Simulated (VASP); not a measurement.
Calculation: PBE GGA, VASP's PBE PAW potentials (set 64) (plane waves; VASP).

A VASP calculation is set up with these files.

### INCAR
```
# general
SYSTEM  = EuO
PREC    = Accurate
ENCUT   = 600
LREAL   = .FALSE.
LASPH   = .TRUE.

# electronic loop
EDIFF   = 1E-7
NELM    = 100
ALGO    = Normal
LMAXMIX = 6

# smearing
ISMEAR  = 0
SIGMA   = 0.05

# functional
GGA     = PE

# ions
IBRION  = 2
NSW     = 40
ISIF    = 3
EDIFFG  = -0.01
PSTRESS = 200

# output
LWAVE   = .FALSE.
LCHARG  = .FALSE.
```

KPOINTS:
```
Automatic mesh
0
Gamma
8 8 8
0 0 0
```

**POSCAR**
```
EuO
1.0
  0.0000000000   2.4888842370   2.4888842370
  2.4888842370   0.0000000000   2.4888842370
  2.4888842370   2.4888842370   0.0000000000
Eu O
1 1
Cart
  0.0000000000   0.0000000000   0.0000000000
  2.4888842370   2.4888842370   2.4888842370
```

POTCAR, in this order: Eu_2 O (PBE.64 set). Program: vasp_std.

Output of the run:

File OSZICAR:
```
       N       E                     dE             d eps       ncg     rms          rms(c)
DAV:   1     0.100697100363E+03    0.10070E+03   -0.67008E+03   654   0.134E+03
DAV:   2    -0.619251665914E+01   -0.10689E+03   -0.10043E+03   973   0.344E+02
DAV:   3    -0.149921041475E+02   -0.87996E+01   -0.85542E+01  1009   0.958E+01
DAV:   4    -0.151492818110E+02   -0.15718E+00   -0.15671E+00   965   0.107E+01
DAV:   5    -0.151515800674E+02   -0.22983E-02   -0.22972E-02   948   0.100E+00    0.165E+01
DAV:   6    -0.133035159147E+02    0.18481E+01   -0.12972E+01  1006   0.300E+01    0.166E+01
DAV:   7    -0.132129035980E+02    0.90612E-01   -0.54759E-01   974   0.707E+00    0.998E+00
DAV:   8    -0.132235909361E+02   -0.10687E-01   -0.83322E-02   975   0.384E+00    0.611E-01
DAV:   9    -0.132231923027E+02    0.39863E-03   -0.35992E-03   802   0.568E-01    0.120E-01
DAV:  10    -0.132235936619E+02   -0.40136E-03   -0.66198E-04   926   0.297E-01    0.770E-02
DAV:  11    -0.132236027956E+02   -0.91337E-05   -0.29068E-05  1001   0.701E-02    0.177E-02
DAV:  12    -0.132236068863E+02   -0.40907E-05   -0.95611E-06   713   0.297E-02    0.149E-03
DAV:  13    -0.132236070238E+02   -0.13752E-06   -0.41468E-07   937   0.658E-03    0.114E-03
DAV:  14    -0.132236071060E+02   -0.82202E-07   -0.45923E-08   418   0.214E-03
   1 F= -.93744689E+01 E0= -.93744689E+01  d E =-.937447E+01
       N       E                     dE             d eps       ncg     rms          rms(c)
DAV:   1    -0.181595462154E+02   -0.49359E+01   -0.12999E+02   871   0.133E+02    0.339E+01
DAV:   2    -0.132126507079E+02    0.49469E+01   -0.31970E+01   914   0.449E+01    0.613E+00
DAV:   3    -0.123140833207E+02    0.89857E+00   -0.26536E+00   973   0.219E+01    0.781E+00
DAV:   4    -0.120421453356E+02    0.27194E+00   -0.58454E-01   964   0.127E+01    0.419E+00
DAV:   5    -0.120299052434E+02    0.12240E-01   -0.16463E-01   965   0.368E+00    0.838E-01
DAV:   6    -0.120264095122E+02    0.34957E-02   -0.24312E-02   989   0.192E+00    0.232E-01
DAV:   7    -0.120265150609E+02   -0.10555E-03   -0.45905E-04   800   0.252E-01    0.449E-02
DAV:   8    -0.120265060082E+02    0.90527E-05   -0.11640E-05  1011   0.354E-02    0.147E-02
DAV:   9    -0.120265032881E+02    0.27201E-05   -0.15986E-05   995   0.370E-02    0.256E-03
DAV:  10    -0.120265034249E+02   -0.13678E-06   -0.71469E-07   932   0.890E-03    0.776E-04
DAV:  11    -0.120265034713E+02   -0.46388E-07   -0.14545E-08   370   0.149E-03
   2 F= -.91576222E+01 E0= -.91576222E+01  d E =0.216847E+00
       N       E                     dE             d eps       ncg     rms          rms(c)
DAV:   1    -0.148011757322E+02   -0.27747E+01   -0.36155E+01   889   0.652E+01    0.190E+01
DAV:   2    -0.133160955533E+02    0.14851E+01   -0.77328E+00   930   0.240E+01    0.503E+00
DAV:   3    -0.131074258315E+02    0.20867E+00   -0.74264E-01   981   0.110E+01    0.485E+00
DAV:   4    -0.130299342762E+02    0.77492E-01   -0.18140E-01   970   0.586E+00    0.126E+00
DAV:   5    -0.130298359759E+02    0.98300E-04   -0.29451E-03   804   0.610E-01    0.401E-01
DAV:   6    -0.130298633870E+02   -0.27411E-04   -0.33060E-04   960   0.182E-01    0.383E-02
DAV:   7    -0.130298639769E+02   -0.58983E-06   -0.26803E-05   995   0.712E-02    0.117E-02
DAV:   8    -0.130298629697E+02    0.10072E-05   -0.71062E-06   974   0.246E-02    0.858E-04
DAV:   9    -0.130298630874E+02   -0.11777E-06   -0.28477E-07   660   0.501E-03    0.499E-04
DAV:  10    -0.130298630661E+02    0.21300E-07   -0.48104E-09   346   0.771E-04
   3 F= -.96432007E+01 E0= -.96432007E+01  d E =-.268732E+00
       N       E                     dE             d eps       ncg     rms          rms(c)
DAV:   1    -0.130176695793E+02    0.12194E-01   -0.23387E-02   877   0.172E+00    0.439E-01
DAV:   2    -0.130167247112E+02    0.94487E-03   -0.55401E-03   927   0.617E-01    0.872E-02
DAV:   3    -0.130165776784E+02    0.14703E-03   -0.49082E-04   964   0.283E-01    0.953E-02
DAV:   4    -0.130165272308E+02    0.50448E-04   -0.11262E-04   958   0.162E-01    0.349E-02
DAV:   5    -0.130165284558E+02   -0.12250E-05   -0.78356E-06   768   0.292E-02    0.744E-03
DAV:   6    -0.130165290182E+02   -0.56244E-06   -0.86759E-07  1009   0.119E-02    0.107E-03
DAV:   7    -0.130165289992E+02    0.18982E-07   -0.21037E-08   331   0.204E-03
   4 F= -.96435814E+01 E0= -.96435814E+01  d E =-.269113E+00
       N       E                     dE             d eps       ncg     rms          rms(c)
DAV:   1    -0.130078951610E+02    0.86339E-02   -0.10323E-02   880   0.113E+00    0.294E-01
DAV:   2    -0.130074767288E+02    0.41843E-03   -0.24477E-03   930   0.410E-01    0.587E-02
DAV:   3    -0.130074116847E+02    0.65044E-04   -0.21723E-04   961   0.188E-01    0.639E-02
DAV:   4    -0.130073896199E+02    0.22065E-04   -0.49761E-05   961   0.108E-01    0.233E-02
DAV:   5    -0.130073904973E+02   -0.87735E-06   -0.34498E-06   762   0.193E-02    0.501E-03
DAV:   6    -0.130073908861E+02   -0.38882E-06   -0.36965E-07   783   0.784E-03    0.791E-04
DAV:   7    -0.130073908712E+02    0.14884E-07   -0.23388E-08   322   0.195E-03
   5 F= -.96435429E+01 E0= -.96435429E+01  d E =-.269074E+00
       N       E                     dE             d eps       ncg     rms          rms(c)
DAV:   1    -0.130215134789E+02   -0.14123E-01   -0.21309E-02   877   0.163E+00    0.421E-01
DAV:   2    -0.130206478005E+02    0.86568E-03   -0.50575E-03   927   0.589E-01    0.844E-02
DAV:   3    -0.130205139755E+02    0.13383E-03   -0.44943E-04   964   0.270E-01    0.922E-02
DAV:   4    -0.130204660813E+02    0.47894E-04   -0.10382E-04   961   0.155E-01    0.332E-02
DAV:   5    -0.130204643488E+02    0.17325E-05   -0.67884E-06   760   0.273E-02    0.726E-03
DAV:   6    -0.130204637252E+02    0.62367E-06   -0.72805E-07  1000   0.110E-02    0.103E-03
DAV:   7    -0.130204637462E+02   -0.20993E-07   -0.19757E-08   334   0.197E-03
   6 F= -.96435208E+01 E0= -.96435208E+01  d E =0.220975E-04
       N       E                     dE             d eps       ncg     rms          rms(c)
DAV:   1    -0.130136678186E+02    0.67959E-02   -0.64308E-03   877   0.901E-01    0.231E-01
DAV:   2    -0.130134087808E+02    0.25904E-03   -0.15216E-03   930   0.323E-01    0.460E-02
DAV:   3    -0.130133682325E+02    0.40548E-04   -0.13492E-04   964   0.148E-01    0.503E-02
DAV:   4    -0.130133545946E+02    0.13638E-04   -0.31044E-05   958   0.851E-02    0.183E-02
DAV:   5    -0.130133553158E+02   -0.72116E-06   -0.21490E-06   762   0.154E-02    0.391E-03
DAV:   6    -0.130133556146E+02   -0.29878E-06   -0.16271E-07   409   0.619E-03    0.110E-03
DAV:   7    -0.130133556122E+02    0.23722E-08   -0.71793E-08   335   0.379E-03
   7 F= -.96435949E+01 E0= -.96435949E+01  d E =-.520236E-04
```

File OUTCAR:
```
------------------------ aborting loop because EDIFF is reached ----------------------------------------
  FORCE on cell =-STRESS in cart. coord.  units (eV):
  Direction    XX          YY          ZZ          XY          YZ          ZX
  --------------------------------------------------------------------------------------
  Total        3.3709144      3.3709144      3.3709144      0.0000000     -0.0000000      0.0000000
  in kB      200.0684759    200.0684759    200.0684759      0.0000000     -0.0000000      0.0000000
  external PRESSURE =       0.0684759 kB  Pullay stress =     200.0000000 kB
  volume of cell :       26.99
      direct lattice vectors                 reciprocal lattice vectors
    -0.000000000  2.380947852  2.380947852    -0.210000399  0.210000399  0.210000399
     2.380947852  0.000000000  2.380947852     0.210000399 -0.210000399  0.210000399
     2.380947852  2.380947852 -0.000000000     0.210000399  0.210000399 -0.210000399
  FREE ENERGIE OF THE ION-ELECTRON SYSTEM (eV)
  ---------------------------------------------------
  free  energy   TOTEN  =       -13.0133556122 eV

  energy  without entropy=      -13.0133556122  energy(sigma->0) =      -13.01335561
  enthalpy is  TOTEN    =        -9.6435949251 eV   P V=        3.3697606871

 reached required accuracy - stopping structural energy minimisation
```
(Selected blocks of OUTCAR.)

CONTCAR:
```
EuO
   1.00000000000000
    -0.0000000000000000    2.3809478518092901    2.3809478518092901
     2.3809478518092901    0.0000000000000000    2.3809478518092901
     2.3809478518092901    2.3809478518092901   -0.0000000000000000
  Eu              O
     1     1
Direct
     0.0000000000000000    0.0000000000000000    0.0000000000000000
     0.5000000000000000    0.5000000000000000    0.5000000000000000
```

The 4f electrons are frozen in the core of the lanthanide potential, so 4f levels, which can set the real gap, and their magnetism are missing. Energy and stress use the plane-wave basis of the starting cell.

The compound is EuO in the rock salt structure. This run relaxes it under an external pressure of 20 GPa. Symmetry was kept, so distortions that lower it aren't found.
